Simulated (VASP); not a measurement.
Calculation: LDA (Ceperley-Alder, Perdew-Zunger), VASP's LDA PAW potentials (set 64) (plane waves; VASP 6.6.1).

VASP ran on this input.

**KPOINTS**
```
Automatic mesh
0
Gamma
8 8 8
0 0 0
```

File POSCAR:
```
Li2Se
1
    0.0000000000     2.9283898037     2.9283898037
    2.9283898037     0.0000000000     2.9283898037
    2.9283898037     2.9283898037     0.0000000000
Li Se
2 1
Direct
  0.2500000000   0.2500000000   0.2500000000
  0.7500000000   0.7500000000   0.7500000000
  0.0000000000   0.0000000000   0.0000000000
```

### INCAR
```
SYSTEM = Li2Se
PREC = Accurate; ENCUT = 520; LREAL = .FALSE.
LASPH = .TRUE.; NBANDS = 30
EDIFF = 1E-7; NELM = 100; ALGO = Normal
LMAXMIX = 4
ISMEAR = 0; SIGMA = 0.01
LWAVE = .FALSE.; LCHARG = .FALSE.; NEDOS = 1001
LOPTICS = .TRUE.; CSHIFT = 0.1
```

POTCAR, in this order: Li_sv Se (LDA.64 set). Program: vasp_std.

What VASP printed:

**OSZICAR**
```
       N       E                     dE             d eps       ncg     rms          rms(c)
DAV:   1     0.615950257783E+02    0.61595E+02   -0.42265E+03  1740   0.389E+02
DAV:   2    -0.558842484110E+01   -0.67183E+02   -0.63063E+02  2130   0.116E+02
DAV:   3    -0.123311672504E+02   -0.67427E+01   -0.66064E+01  3152   0.258E+01
DAV:   4    -0.124094768045E+02   -0.78310E-01   -0.78276E-01  2178   0.354E+00
DAV:   5    -0.124100619330E+02   -0.58513E-03   -0.58512E-03  2226   0.255E-01    0.284E+00
DAV:   6    -0.122144970539E+02    0.19556E+00   -0.11043E-01  2138   0.810E-01    0.173E+00
DAV:   7    -0.121817486652E+02    0.32748E-01   -0.50701E-02  2472   0.557E-01    0.703E-01
DAV:   8    -0.121807153206E+02    0.10333E-02   -0.49988E-03  2156   0.217E-01    0.227E-01
DAV:   9    -0.121806781070E+02    0.37214E-04   -0.37718E-04  2074   0.540E-02    0.624E-02
DAV:  10    -0.121806758406E+02    0.22664E-05   -0.76915E-05  1998   0.243E-02    0.254E-02
DAV:  11    -0.121806767020E+02   -0.86140E-06   -0.11716E-05  2240   0.102E-02    0.124E-02
DAV:  12    -0.121806763088E+02    0.39325E-06   -0.87414E-07  2134   0.296E-03    0.407E-03
DAV:  13    -0.121806763077E+02    0.11020E-08   -0.81580E-08  2152   0.882E-04
   1 F= -.12180676E+02 E0= -.12180676E+02  d E =-.530846E-42
 imaginary and real dielectric function
```

OUTCAR:
```
------------------------ aborting loop because EDIFF is reached ----------------------------------------
  FORCE on cell =-STRESS in cart. coord.  units (eV):
  Direction    XX          YY          ZZ          XY          YZ          ZX
  --------------------------------------------------------------------------------------
  Total       -0.0356135     -0.0356135     -0.0356135     -0.0000000      0.0000000      0.0000000
  in kB       -1.1360798     -1.1360798     -1.1360798     -0.0000000      0.0000000      0.0000000
  external PRESSURE =      -1.1360798 kB  Pullay stress =       0.0000000 kB
  volume of cell :       50.22
      direct lattice vectors                 reciprocal lattice vectors
     0.000000000  2.928389804  2.928389804    -0.170742296  0.170742296  0.170742296
     2.928389804  0.000000000  2.928389804     0.170742296 -0.170742296  0.170742296
     2.928389804  2.928389804  0.000000000     0.170742296  0.170742296 -0.170742296
 POSITION                                       TOTAL-FORCE (eV/Angst)
 -----------------------------------------------------------------------------------
      1.46419      1.46419      1.46419        -0.000000     -0.000000     -0.000000
      4.39258      4.39258      4.39258         0.000000      0.000000      0.000000
      0.00000      0.00000      0.00000        -0.000000     -0.000000     -0.000000
 -----------------------------------------------------------------------------------
    total drift:                               -0.000000     -0.000000      0.000000
  FREE ENERGIE OF THE ION-ELECTRON SYSTEM (eV)
  ---------------------------------------------------
  free  energy   TOTEN  =       -12.1806763077 eV

  energy  without entropy=      -12.1806763077  energy(sigma->0) =      -12.18067631

 plasma frequency squared (from intraband transitions) (eV^2)
  --------------------------------------------------------------------------------------
       0.000       0.000       0.000
       0.000       0.000      -0.000
       0.000       0.000       0.000

 plasma frequency squared (from interband transitions, int dw w eps(2)(w)) (eV^2)
  --------------------------------------------------------------------------------------
     257.158       0.000      -0.000      -0.000       0.000       0.000
      -0.000       0.000     257.158       0.000      -0.000      -0.000
       0.000      -0.000      -0.000       0.000     257.158       0.000
```
(Selected blocks of OUTCAR.)

The compound is Li2Se in the antifluorite structure. It was relaxed first, which changed the volume by -7 %.
